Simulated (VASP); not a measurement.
All values below come from LDA (Ceperley-Alder, Perdew-Zunger), VASP's LDA PAW potentials (set 64) (plane waves; VASP).

The input files of a VASP run:

**POSCAR**
```
Ge
1.0
  5.6123526778   0.0000000000   0.0000000000
  0.0000000000   3.9767877979   0.0000000000
  0.0000000000   0.0000000000   3.9767877979
Ge
4
Cartesian
  0.0000000000   0.0000000000   0.0000000000
  1.4030881694   0.0000000000   1.9883938990
  2.8061763389   1.9883938990   1.9883938990
  4.2092645083   1.9883938990   0.0000000000
```

### KPOINTS
```
Automatic mesh
0
Gamma
6 8 8
0 0 0
```

### INCAR
```
ALGO  =  Normal
EDIFF  =  1E-6
EDIFFG  =  -0.01
ENCUT  =  500
IBRION  =  2
ISIF  =  3
ISMEAR  =  1
LASPH  =  T
LATTICE_CONSTRAINTS  =  .FALSE. .FALSE. .TRUE.
LCHARG  =  F
LMAXMIX  =  4
LREAL  =  F
LWAVE  =  F
NELM  =  100
NSW  =  30
PREC  =  Accurate
SIGMA  =  0.1
SYSTEM  =  Ge
```

POTCAR, in this order: Ge_d (LDA.64 set). Program: vasp_std.

Output

### OSZICAR
```
       N       E                     dE             d eps       ncg     rms          rms(c)
DAV:   1     0.479390656116E+03    0.47939E+03   -0.28597E+04  4443   0.454E+03
DAV:   2     0.595855598791E+02   -0.41981E+03   -0.41327E+03  3960   0.818E+02
DAV:   3    -0.172813292163E+02   -0.76867E+02   -0.76319E+02  4485   0.212E+02
DAV:   4    -0.210591217627E+02   -0.37778E+01   -0.37713E+01  4404   0.566E+01
DAV:   5    -0.211404921623E+02   -0.81370E-01   -0.81349E-01  4594   0.894E+00    0.481E+00
DAV:   6    -0.208979225242E+02    0.24257E+00   -0.11835E-01  4492   0.237E+00    0.276E+00
DAV:   7    -0.207735784017E+02    0.12434E+00   -0.20338E-01  4267   0.251E+00    0.190E-01
DAV:   8    -0.207751930288E+02   -0.16146E-02   -0.13399E-02  4668   0.104E+00    0.870E-02
DAV:   9    -0.207753229932E+02   -0.12996E-03   -0.23764E-04  4792   0.103E-01    0.220E-02
DAV:  10    -0.207753152457E+02    0.77475E-05   -0.19208E-05  4893   0.612E-02    0.127E-02
DAV:  11    -0.207753150845E+02    0.16116E-06   -0.26051E-06  3347   0.186E-02
   1 F= -.20775315E+02 E0= -.20775314E+02  d E =-.207753E+02
       N       E                     dE             d eps       ncg     rms          rms(c)
DAV:   1    -0.207798237887E+02   -0.45085E-02   -0.26267E-02  4930   0.217E+00    0.222E-01
DAV:   2    -0.207791205709E+02    0.70322E-03   -0.31021E-03  4673   0.821E-01    0.119E-01
DAV:   3    -0.207789808911E+02    0.13968E-03   -0.64104E-04  5346   0.426E-01    0.248E-02
DAV:   4    -0.207790145718E+02   -0.33681E-04   -0.19173E-04  4377   0.170E-01    0.136E-02
DAV:   5    -0.207790325375E+02   -0.17966E-04   -0.13054E-05  4596   0.534E-02    0.382E-03
DAV:   6    -0.207790347556E+02   -0.22181E-05   -0.21660E-06  3268   0.164E-02    0.168E-03
DAV:   7    -0.207790311622E+02    0.35934E-05   -0.22088E-07  2206   0.626E-03    0.212E-04
DAV:   8    -0.207790305436E+02    0.61859E-06   -0.68983E-08  2106   0.290E-03
   2 F= -.20779031E+02 E0= -.20779020E+02  d E =-.371546E-02
```

### OUTCAR
```
------------------------ aborting loop because EDIFF is reached ----------------------------------------
  FORCE on cell =-STRESS in cart. coord.  units (eV):
  Direction    XX          YY          ZZ          XY          YZ          ZX
  --------------------------------------------------------------------------------------
  Total        0.0044475      0.0033856      0.0033948      0.0000000      0.0000000      0.0000000
  in kB        0.0801736      0.0610312      0.0611962      0.0000000      0.0000000      0.0000000
  external PRESSURE =       0.0674670 kB  Pullay stress =       0.0000000 kB
  volume of cell :       88.88
      direct lattice vectors                 reciprocal lattice vectors
     5.612352678  0.000000000  0.000000000     0.178178396  0.000000000  0.000000000
     0.000000000  3.976787798  0.000000000     0.000000000  0.251459231  0.000000000
     0.000000000  0.000000000  3.982158518     0.000000000  0.000000000  0.251120089
 POSITION                                       TOTAL-FORCE (eV/Angst)
 -----------------------------------------------------------------------------------
      5.61235      3.97679      0.00000        -0.000000     -0.000000     -0.000000
      1.40309      0.00000      1.99108         0.000000      0.000000      0.000000
      2.80618      1.98839      1.99108        -0.000000     -0.000000     -0.000000
      4.20926      1.98839      3.98216         0.000000      0.000000      0.000000
 -----------------------------------------------------------------------------------
    total drift:                                0.000000     -0.000000     -0.000000
  FREE ENERGIE OF THE ION-ELECTRON SYSTEM (eV)
  ---------------------------------------------------
  free  energy   TOTEN  =       -20.7790305436 eV

  energy  without entropy=      -20.7789999067  energy(sigma->0) =      -20.77902033

 reached required accuracy - stopping structural energy minimisation
```
(Selected blocks of OUTCAR.)

CONTCAR:
```
Ge
   1.00000000000000
     5.6123526777999997    0.0000000000000000    0.0000000000000000
     0.0000000000000000    3.9767877979000001    0.0000000000000000
     0.0000000000000000    0.0000000000000000    3.9821585184026964
  Ge
     4
Direct
     1.0000000000000000    1.0000000000000000    0.0000000000000000
     0.2500000000000000    0.0000000000000000    0.5000000000000000
     0.5000000000000000    0.5000000000000000    0.5000000000000000
     0.7500000000000000    0.5000000000000000    1.0000000000000000
```

**OUTCAR**
```
 val. band max:        4.9354090932   @ k =   0.0000   0.0000   0.0000

 cond. band min:       5.0254041176   @ k =   0.5000   0.5000   0.0000


 Fermi energy:         4.9420730103

 k-point     1 :       0.0000    0.0000    0.0000
  band No.  band energies     occupation
      1     -20.1051      2.00000
      2     -20.0824      2.00000
      3     -20.0702      2.00000
      4     -20.0590      2.00000
      5     -20.0470      2.00000
      6     -20.0215      2.00000
      7     -20.0199      2.00000
      8     -20.0159      2.00000
      9     -19.9918      2.00000
     10     -19.8992      2.00000
     11     -19.8984      2.00000
     12     -19.8523      2.00000
     13     -19.8283      2.00000
     14     -19.8101      2.00000
     15     -19.7973      2.00000
     16     -19.7900      2.00000
     17     -19.7850      2.00000
     18     -19.7835      2.00000
     19     -19.7532      2.00000
     20     -19.7325      2.00000
     21      -8.0390      2.00000
     22      -4.0906      2.00000
     23      -4.0657      2.00000
     24       1.7528      2.00000
     25       1.7559      2.00000
     26       4.8933      1.72697
     27       4.9089      1.52826
     28       4.9218      1.33546
     29       4.9354      1.11251
     30       5.5317     -0.00000
     31       5.5388     -0.00000
     32       7.4365      0.00000
     33       7.4560      0.00000

 k-point     2 :       0.1667    0.0000    0.0000
  band No.  band energies     occupation
      1     -20.1031      2.00000
      2     -20.0803      2.00000
      3     -20.0729      2.00000
      4     -20.0639      2.00000
      5     -20.0497      2.00000
      6     -20.0347      2.00000
      7     -20.0157      2.00000
      8     -20.0091      2.00000
      9     -19.9667      2.00000
     10     -19.9295      2.00000
     11     -19.8772      2.00000
     12     -19.8684      2.00000
     13     -19.8182      2.00000
     14     -19.8078      2.00000
     15     -19.8059      2.00000
...
```

The compound is Ge in the diamond structure. This cell is a bulk model (no vacuum) of a (110) film held at an in-plane strain of +0 % and +0 %, with only the third axis free. Unstrained diamond is cubic, so the second and third axes should be equal, at the first divided by √2. The small departures from this, and the slight growth of the third axis, are numerical (k-mesh and plane-wave basis), not a response to strain. Band 29 is partly filled at Γ, so this LDA run is metallic and the two printed band edges don't give a gap, though real Ge is a semiconductor. Symmetry was kept, so distortions that lower it aren't found.
